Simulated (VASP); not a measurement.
Level of theory: optB88-vdW, VASP's PBE PAW potentials (set 64) (plane waves; VASP).

A VASP calculation is set up with these files.

INCAR:
```
SYSTEM = Bi
PREC = Accurate
ENCUT = 520
EDIFF = 1E-7
NELM = 100
ALGO = Normal
LREAL = .FALSE.
LASPH = .TRUE.
ISMEAR = 0
SIGMA = 0.05
GGA = BO
PARAM1 = 0.1833333333
PARAM2 = 0.22
LUSE_VDW = .TRUE.
AGGAC = 0.0
LMAXMIX = 4
LWAVE = .FALSE.
LCHARG = .FALSE.
LORBIT = 11
ICHARG = 11
```

**POSCAR**
```
Bi
1
    4.2410156625    -2.2889501187     0.0164963132
    4.2410156625     2.2889501187     0.0164963132
    2.9909943405     0.0000000000     3.7788531868
Bi
2
Direct
  0.2334650142   0.2334650142   0.2334650142
  0.7665349858   0.7665349858   0.7665349858
```

KPOINTS:
```
k-points along high-symmetry lines
12
Line-mode
Reciprocal
  0.000000   0.000000   0.000000 ! GAMMA
 -0.500000  -0.500000  -0.500000 ! T

 -0.500000  -0.500000  -0.500000 ! T
 -0.240257  -0.759743  -0.500000 ! H_2

  0.240257  -0.500000  -0.240257 ! H_0
 -0.000000  -0.500000   0.000000 ! L

 -0.000000  -0.500000   0.000000 ! L
  0.000000   0.000000   0.000000 ! GAMMA

  0.000000   0.000000   0.000000 ! GAMMA
  0.370129  -0.370129   0.000000 ! S_0

 -0.000000  -0.629871  -0.370129 ! S_2
  0.000000  -0.500000  -0.500000 ! F

  0.000000  -0.500000  -0.500000 ! F
  0.000000   0.000000   0.000000 ! GAMMA
```

POTCAR, in this order: Bi_d (PBE.64 set). Program: vasp_std. Read from the step before: CHGCAR.

Output of the run:

OSZICAR:
```
       N       E                     dE             d eps       ncg     rms          rms(c)
DAV:   1     0.303688373364E+03    0.30369E+03   -0.16696E+04  3200   0.188E+03
DAV:   2     0.252032801883E+02   -0.27849E+03   -0.27324E+03  3204   0.451E+02
DAV:   3     0.137525206682E+01   -0.23828E+02   -0.23220E+02  3731   0.156E+02
DAV:   4     0.533603679868E+00   -0.84165E+00   -0.83720E+00  3639   0.316E+01
DAV:   5     0.490991182726E+00   -0.42612E-01   -0.42608E-01  4357   0.645E+00
DAV:   6     0.489827446073E+00   -0.11637E-02   -0.11637E-02  4331   0.886E-01
DAV:   7     0.489802911371E+00   -0.24535E-04   -0.24535E-04  4399   0.117E-01
DAV:   8     0.489802489398E+00   -0.42197E-06   -0.42277E-06  4347   0.170E-02
DAV:   9     0.489802483361E+00   -0.60372E-08   -0.56564E-08  2376   0.238E-03
   1 F= 0.48980248E+00 E0= 0.49036706E+00  d E =-.112915E-02
```

**OUTCAR**
```
 val. band max:        5.7081688649   @ k =  -0.3819  -0.6181  -0.5000

 cond. band min:       5.7354525440   @ k =  -0.4055  -0.5945  -0.5000



 k-point     1 :       0.0000    0.0000    0.0000
  band No.  band energies     occupation
      1     -17.0551      2.00000
      2     -17.0551      2.00000
      3     -16.9150      2.00000
      4     -16.9150      2.00000
      5     -16.9001      2.00000
      6     -16.7497      2.00000
      7     -16.7392      2.00000
      8     -16.7392      2.00000
      9     -16.6301      2.00000
     10     -16.6301      2.00000
     11      -7.1355      2.00000
     12      -1.9571      2.00000
     13       4.2995      2.00000
     14       4.6286      2.00000
     15       4.6286      2.00000
     16       8.1468      0.00000
     17       8.5855      0.00000
     18       8.5855      0.00000
     19      11.5450      0.00000

 k-point     2 :      -0.0455   -0.0455   -0.0455
  band No.  band energies     occupation
      1     -17.0539      2.00000
      2     -17.0539      2.00000
      3     -16.9145      2.00000
      4     -16.9145      2.00000
      5     -16.8996      2.00000
      6     -16.7502      2.00000
      7     -16.7396      2.00000
      8     -16.7396      2.00000
      9     -16.6315      2.00000
     10     -16.6315      2.00000
     11      -7.1211      2.00000
     12      -1.9972      2.00000
     13       4.3165      2.00000
     14       4.6350      2.00000
     15       4.6350      2.00000
     16       8.1026      0.00000
     17       8.5356      0.00000
     18       8.5356      0.00000
     19      11.3461      0.00000

 k-point     3 :      -0.0909   -0.0909   -0.0909
  band No.  band energies     occupation
      1     -17.0502      2.00000
      2     -17.0502      2.00000
      3     -16.9130      2.00000
      4     -16.9130      2.00000
      5     -16.8981      2.00000
      6     -16.7515      2.00000
      7     -16.7409      2.00000
      8     -16.7409      2.00000
...
```

The density is held fixed in this step, so its total energy and stress have no physical meaning. Unless said otherwise, spin-orbit coupling is left out, though it shifts the bands of the heavy elements here.

The crystal is Bi in the a7 structure. It was relaxed first. The band edges printed in the OUTCAR are taken only from the sampled k-points, and lie at neighbouring points of one line. Their small separation is no evidence of a gap: bismuth is a semimetal.
